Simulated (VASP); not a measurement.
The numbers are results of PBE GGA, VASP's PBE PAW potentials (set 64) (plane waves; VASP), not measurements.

VASP ran on this input.

### INCAR
```
SIGMA  =  0.05   # width (eV)
SYSTEM  =  GaP
LREAL  =  F   # projection in real space or not
LASPH  =  T
ALGO  =  Normal
LWAVE  =  F
ISMEAR  =  0   # Gaussian
PREC  =  Accurate
ENCUT  =  400
LCHARG  =  F
ISIF  =  2
GGA  =  PE
LMAXMIX  =  4   # l cut-off of mixed one-centre charges
EDIFF  =  1E-6
NELM  =  100   # most electronic steps
```

POSCAR:
```
GaP
5.4775040
  0.0000000000   0.4902283960   0.4888741295
  0.5000000000   0.0000000000   0.4888741295
  0.5000000000   0.4902283960   0.0000000000
Ga P
1 1
direct
  0.0000000000   0.0000000000   0.0000000000
  0.2363960000   0.2636040000   0.2636040000
```

KPOINTS:
```
Automatic mesh
0
Gamma
8 8 8
0 0 0
```

POTCAR, in this order: Ga_d P (PBE.64 set). Program: vasp_std.

What VASP printed:

OUTCAR:
```
 ion  position               nearest neighbor table
   1  0.000  0.000  0.000-   2 2.30   2 2.30   2 2.38   2 2.38
   2  0.236  0.264  0.264-   1 2.30   1 2.30   1 2.38   1 2.38
  LATTYP: Found a face centered orthorhombic cell.
 ALAT       =     5.3556200000
 B/A-ratio  =     1.0027701741
 C/A-ratio  =     1.0227581494
 Subroutine PRICEL returns:
 Original cell was already a primitive cell.
 Subroutine GETGRP returns: Found  2 space group operations
The static configuration has the point symmetry C_2 .
The dynamic configuration has the point symmetry C_2 .
 Subroutine INISYM returns: Found  2 space group operations
 Subroutine IBZKPT returns following result:
 Found    150 irreducible k-points:

 Following reciprocal coordinates:
            Coordinates               Weight
  0.000000  0.000000  0.000000      1.000000
  0.125000 -0.000000 -0.000000      4.000000
  0.000000  0.125000  0.000000      4.000000
  0.250000 -0.000000 -0.000000      4.000000
  0.000000  0.250000  0.000000      4.000000
  0.375000 -0.000000  0.000000      4.000000
 -0.000000  0.375000  0.000000      4.000000
...
```

**OSZICAR**
```
       N       E                     dE             d eps       ncg     rms          rms(c)
DAV:   1     0.719780631731E+02    0.71978E+02   -0.82671E+03  3937   0.172E+03
DAV:   2    -0.409503327028E+01   -0.76073E+02   -0.73334E+02  4310   0.293E+02
DAV:   3    -0.924601981515E+01   -0.51510E+01   -0.51292E+01  4815   0.689E+01
DAV:   4    -0.933544318823E+01   -0.89423E-01   -0.89372E-01  4847   0.986E+00
DAV:   5    -0.933755455767E+01   -0.21114E-02   -0.21112E-02  4960   0.124E+00    0.440E+00
DAV:   6    -0.908551743677E+01    0.25204E+00   -0.47830E-01  5837   0.134E+01    0.291E+00
DAV:   7    -0.905638979669E+01    0.29128E-01   -0.12589E-01  4907   0.272E+00    0.117E+00
DAV:   8    -0.905637425413E+01    0.15543E-04   -0.15303E-02  4663   0.186E+00    0.192E-01
DAV:   9    -0.905673863845E+01   -0.36438E-03   -0.15742E-03  5015   0.678E-01    0.834E-02
DAV:  10    -0.905679640167E+01   -0.57763E-04   -0.13085E-04  5892   0.132E-01    0.363E-02
DAV:  11    -0.905686537360E+01   -0.68972E-04   -0.98722E-05  4230   0.974E-02    0.587E-03
DAV:  12    -0.905686487435E+01    0.49925E-06   -0.38362E-06  4975   0.316E-02
   1 F= -.90568649E+01 E0= -.90568649E+01  d E =-.760133E-17
```

OUTCAR:
```
------------------------ aborting loop because EDIFF is reached ----------------------------------------
  FORCE on cell =-STRESS in cart. coord.  units (eV):
  Direction    XX          YY          ZZ          XY          YZ          ZX
  --------------------------------------------------------------------------------------
  Total        0.9154934      1.3579252      1.4031917      0.0000000     -0.6602112      0.0000000
  in kB       37.2410730     55.2386156     57.0799979      0.0000000    -26.8565250      0.0000000
  external PRESSURE =      49.8532288 kB  Pullay stress =       0.0000000 kB
  volume of cell :       39.39
      direct lattice vectors                 reciprocal lattice vectors
     0.000000000  2.685228000  2.677810000    -0.182564905  0.186203928  0.186719745
     2.738752000  0.000000000  2.677810000     0.182564905 -0.186203928  0.186719745
     2.738752000  2.685228000  0.000000000     0.182564905  0.186203928 -0.186719745
  FREE ENERGIE OF THE ION-ELECTRON SYSTEM (eV)
  ---------------------------------------------------
  free  energy   TOTEN  =        -9.0568648743 eV

  energy  without entropy=       -9.0568648743  energy(sigma->0) =       -9.05686487
```
(Selected blocks of OUTCAR.)

The compound is GaP in the zinc blende structure. The cell was not relaxed at this level, atoms are displaced from their ideal sites.
